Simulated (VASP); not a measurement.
VASP runs on MnSb (NiAs type) share one base input (PBE GGA, plane waves, VASP's PBE PAW potentials (set 64)) and change the settings named in each case.

**INCAR**
```
# general
SYSTEM   =  MnSb
PREC     =  Accurate
ENCUT    =  550
LREAL    =  .False.
LASPH    =  .True.

# electronic loop
EDIFF    =  1E-7
NELM     =  100
ALGO     =  Normal
LMAXMIX  =  4

# smearing
ISMEAR   =  1
SIGMA    =  0.1

# functional
GGA      =  PE

# spin
ISPIN    =  2
MAGMOM   =  3.6 3.6 0.0 0.0

# ions
ISIF     =  2

# output
LWAVE    =  .False.
LCHARG   =  .False.
LORBIT   =  10
```

KPOINTS:
```
Automatic mesh
0
Gamma
8 8 5
0 0 0
```

**POSCAR**
```
MnSb
1
    2.0650000000    -3.5766850000     0.0000000000
    2.0650000000     3.5766850000     0.0000000000
    0.0000000000     0.0000000000     5.7900000000
Mn Sb
2 2
Direct
  0.0000000000   0.0000000000   0.5000000000
  0.0000000000   0.0000000000   0.0000000000
  0.3333330000   0.6666670000   0.2500000000
  0.6666670000   0.3333330000   0.7500000000
```

POTCAR, in this order: Mn_pv Sb (PBE.64 set). Program: vasp_std.

| change | E (eV/atom) | P (GPa) | moment (μB) | −TS (eV) | electronic steps |
|---|---|---|---|---|---|
| base run | -6.5795 | -2.66 | 6.70 | -0.0002 | 17 |
| NBANDS = 19, NEDOS = 601 | [?] | [?] | [?] | [?] | [?] |
| NBANDS = 20, NEDOS = 601 | [?] | [?] | [?] | [?] | [?] |
| NBANDS = 22, NEDOS = 601 | -6.5792 | -2.76 | 6.68 | -0.0003 | 17 |
| NBANDS = 26, NEDOS = 601 | -6.5795 | -2.66 | 6.70 | -0.0002 | 17 |
| NBANDS = 34, NEDOS = 601 | -6.5795 | -2.65 | 6.70 | -0.0002 | 17 |
| NBANDS = 50, NEDOS = 601 | -6.5795 | -2.65 | 6.70 | -0.0002 | 17 |
| NBANDS = 82, NEDOS = 601 | -6.5795 | -2.67 | 6.70 | -0.0002 | 16 |
| NBANDS = 146, NEDOS = 601 | -6.5795 | -2.65 | 6.70 | -0.0002 | 17 |

Task: Complete the blanks.

Result: 
- NBANDS = 20, NEDOS = 601, E (eV/atom): -6.3185
- NBANDS = 20, NEDOS = 601, P (GPa): -10.27
- NBANDS = 20, NEDOS = 601, moment (μB): 3.94
- NBANDS = 20, NEDOS = 601, −TS (eV): 0.0026
- NBANDS = 20, NEDOS = 601, electronic steps: 99
- NBANDS = 19, NEDOS = 601, E (eV/atom): -6.1583
- NBANDS = 19, NEDOS = 601, P (GPa): -13.61
- NBANDS = 19, NEDOS = 601, moment (μB): 1.74
- NBANDS = 19, NEDOS = 601, −TS (eV): -0.0050
- NBANDS = 19, NEDOS = 601, electronic steps: 31

With NBANDS = 19 or 20, the majority spin has too few bands to hold the electrons that the full moment needs. The low moments and higher energies of these two runs are therefore artefacts of the band count, not properties of MnSb.

The moments were started parallel, and other spin orders were not tried in this run.

The compound is MnSb in the NiAs type structure. The cell was not relaxed at this level.
